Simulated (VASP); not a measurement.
GaP (relaxed from the wurtzite structure, space group P6_3mc): computed properties

The numbers are results of PBE GGA, VASP's PBE PAW potentials (set 64) (plane waves; VASP), not measurements.

```yaml
space_group: P6_3mc (186)
cell: a = b = 3.8805 Å, c = 6.3843 Å, α = β = 90.00°, γ = 120.00°
volume_per_atom: 20.81 Å³/atom
density: 4.02 g/cm³
```

```
CELL_PARAMETERS angstrom
      3.88045     0.00000     0.00000
     -1.94023     3.36057     0.00000
      0.00000     0.00000     6.38427
ATOMIC_POSITIONS crystal
  Ga 0.33333 0.66667 0.00023
  Ga 0.66667 0.33333 0.50023
  P  0.33333 0.66667 0.37477
  P  0.66667 0.33333 0.87477
```

The structure was generated: GaP was put into the wurtzite type (P6_3mc), which need not be its known phase. It was relaxed first, which changed the volume by +13 %. Symmetry was kept, so distortions that lower it aren't found.
